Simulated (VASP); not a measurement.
Computed with PBEsol GGA, VASP's PBE PAW potentials (set 64) (plane waves; VASP).

VASP input:

### KPOINTS
```
k-points along high-symmetry lines
12
Line-mode
Reciprocal
  0.000000   0.000000   0.000000 ! GAMMA
  0.500000   0.500000   0.500000 ! T

  0.500000   0.500000   0.500000 ! T
  0.761508   0.238492   0.500000 ! H_2

  0.500000  -0.238492   0.238492 ! H_0
  0.500000   0.000000   0.000000 ! L

  0.500000   0.000000   0.000000 ! L
  0.000000   0.000000   0.000000 ! GAMMA

  0.000000   0.000000   0.000000 ! GAMMA
  0.369246  -0.369246   0.000000 ! S_0

  0.630754   0.000000   0.369246 ! S_2
  0.500000   0.000000   0.500000 ! F

  0.500000   0.000000   0.500000 ! F
  0.000000   0.000000   0.000000 ! GAMMA
```

**POSCAR**
```
LiNbO3
1
    2.5935627813     1.4973938789     4.5440855776
   -2.5935627813     1.4973938789     4.5440855776
   -0.0000000000    -2.9947887228     4.5440855712
Li Nb O
2 2 6
Direct
  0.2500000000   0.2500000000   0.2500000000
  0.7500000000   0.7500000000   0.7500000000
  0.5000000000   0.5000000000   0.5000000000
  0.0000000000   0.0000000000   0.0000000000
  0.1305472003   0.3694527997   0.7500000000
  0.8694527997   0.6305472003   0.2500000000
  0.7500000000   0.1305472003   0.3694527997
  0.2500000000   0.8694527997   0.6305472003
  0.3694527997   0.7500000000   0.1305472003
  0.6305472003   0.2500000000   0.8694527997
```

### INCAR
```
SYSTEM = LiNbO3
PREC = Accurate; ENCUT = 520; LREAL = .FALSE.
LASPH = .TRUE.; ICHARG = 11
EDIFF = 1E-7; NELM = 100; ALGO = Normal
LMAXMIX = 4
ISMEAR = 0; SIGMA = 0.05
GGA = PS
LWAVE = .FALSE.; LCHARG = .FALSE.; LORBIT = 11
```

POTCAR, in this order: Li_sv Nb_sv O (PBE.64 set). Program: vasp_std. Read from the step before: CHGCAR.

The run wrote:

OUTCAR:
```
 ion  position               nearest neighbor table
   1  0.250  0.250  0.250-   6 1.97   8 1.97  10 1.97
   2  0.750  0.750  0.750-   5 1.97   7 1.97   9 1.97
   3  0.500  0.500  0.500-   5 1.98   6 1.98   7 1.98   8 1.98   9 1.98  10 1.98
   4  0.000  0.000  0.000-   5 1.98   6 1.98   9 1.98  10 1.98   7 1.98   8 1.98
   5  0.131  0.369  0.750-   2 1.97   3 1.98   4 1.98
   6  0.869  0.631  0.250-   1 1.97   3 1.98   4 1.98
   7  0.750  0.131  0.369-   2 1.97   3 1.98   4 1.98
   8  0.250  0.869  0.631-   1 1.97   3 1.98   4 1.98
   9  0.369  0.750  0.131-   2 1.97   4 1.98   3 1.98
  10  0.631  0.250  0.869-   1 1.97   4 1.98   3 1.98
  LATTYP: Found a trigonal (rhomboedric) cell.
 ALAT       =     5.4421934976
 COS(alpha) =     0.5457702575
 Subroutine PRICEL returns:
 Original cell was already a primitive cell.
 Subroutine GETGRP returns: Found 12 space group operations
The static configuration has the point symmetry S_6 .
 The point group associated with its full space group is D_3d.
The dynamic configuration has the point symmetry S_6 .
 Subroutine INISYM returns: Found 12 space group operations
   k-points           NKPTS =     84   k-points in BZ     NKDIM =     84   number of bands    NBANDS=     40
   number of dos      NEDOS =    301   number of ions     NIONS =     10
   total plane-waves  NPLWV =  64000
   dimension x,y,z NGX =    40 NGY =   40 NGZ =   40
   dimension x,y,z NGXF=    80 NGYF=   80 NGZF=   80
   ions per type =               2   2   6
   PREC   = accura    normal or accurate (medium, high low for compatibility)
   ISTART =      0    job   : 0-new  1-cont  2-samecut
   ICHARG =     11    charge: 1-file 2-atom 10-const
   ISPIN  =      1    spin polarized calculation?
   LNONCOLLINEAR =      F non collinear calculations
   LSORBIT =      F    spin-orbit coupling
   INIWAV =      1    electr: 0-lowe 1-rand  2-diag
   ENCUT  =  520.0 eV  38.22 Ry    6.18 a.u.  10.12 10.12 10.12*2*pi/ulx,y,z
   NELM   =    100;   NELMIN=  2; NELMDL= -5     # of ELM steps
   EDIFF  = 0.1E-06   stopping-criterion for ELM
   LREAL  =      F    real-space projection
   NLSPLINE    = F    spline interpolate recip. space projectors
   LMAXMIX     =    4 max onsite mixed and CHGCAR
...
```

### OSZICAR
```
       N       E                     dE             d eps       ncg     rms          rms(c)
DAV:   1     0.761968869817E+03    0.76197E+03   -0.37460E+04  6728   0.180E+03
DAV:   2    -0.535156800140E+01   -0.76732E+03   -0.75137E+03  8224   0.615E+02
DAV:   3    -0.760133794022E+02   -0.70662E+02   -0.69168E+02 10432   0.155E+02
DAV:   4    -0.820540154756E+02   -0.60406E+01   -0.60204E+01 11736   0.430E+01
DAV:   5    -0.823949414086E+02   -0.34093E+00   -0.34082E+00 10608   0.758E+00
DAV:   6    -0.824036482298E+02   -0.87068E-02   -0.87061E-02 11464   0.152E+00
DAV:   7    -0.824038981477E+02   -0.24992E-03   -0.24991E-03  9448   0.233E-01
DAV:   8    -0.824039160050E+02   -0.17857E-04   -0.17857E-04 12056   0.525E-02
DAV:   9    -0.824039165006E+02   -0.49557E-06   -0.49560E-06  8992   0.864E-03
DAV:  10    -0.824039165275E+02   -0.26939E-07   -0.26874E-07  6680   0.217E-03
   1 F= -.82403917E+02 E0= -.82403917E+02  d E =-.122624E-12
```

OUTCAR:
```
 val. band max:        3.6569229134   @ k =   0.1678  -0.1678   0.0000

 cond. band min:       6.1936431261   @ k =   0.5000   0.0000   0.5000



 k-point     1 :       0.0000    0.0000    0.0000
  band No.  band energies     occupation
      1     -50.6145      2.00000
      2     -50.5980      2.00000
      3     -38.5012      2.00000
      4     -38.4991      2.00000
      5     -26.9168      2.00000
      6     -26.9168      2.00000
      7     -26.8990      2.00000
      8     -26.7350      2.00000
      9     -26.7350      2.00000
     10     -26.6942      2.00000
     11     -13.3910      2.00000
     12     -12.8355      2.00000
     13     -12.8355      2.00000
     14     -11.5261      2.00000
     15     -11.5245      2.00000
     16     -11.5245      2.00000
     17      -1.3134      2.00000
     18      -1.3134      2.00000
     19      -1.0182      2.00000
     20      -0.8669      2.00000
     21      -0.8669      2.00000
     22       0.1488      2.00000
     23       1.3696      2.00000
     24       1.3696      2.00000
     25       1.9632      2.00000
     26       2.2828      2.00000
     27       2.8966      2.00000
     28       3.1868      2.00000
     29       3.1868      2.00000
     30       3.3918      2.00000
     31       3.3918      2.00000
     32       3.4318      2.00000
     33       3.4318      2.00000
     34       3.5982      2.00000
     35       6.2421      0.00000
     36       6.2421      0.00000
     37       6.4070      0.00000
     38       8.4490      0.00000
     39       8.4490      0.00000
     40       9.4217      0.00000

 k-point     2 :       0.0455    0.0455    0.0455
  band No.  band energies     occupation
      1     -50.6144      2.00000
      2     -50.5981      2.00000
      3     -38.5012      2.00000
      4     -38.4992      2.00000
      5     -26.9159      2.00000
      6     -26.9159      2.00000
      7     -26.8981      2.00000
      8     -26.7359      2.00000
      9     -26.7359      2.00000
...
```

The density is held fixed in this step, so its total energy and stress have no physical meaning.

The structure comes from a computed database's LiNbO3 entry (R-3c). This is the centrosymmetric, paraelectric high-temperature phase, held here by symmetry; at room temperature LiNbO3 is ferroelectric (R3c), with Li and Nb shifted off these sites, so these bands and this gap aren't those of the room-temperature crystal. The cell was relaxed first.
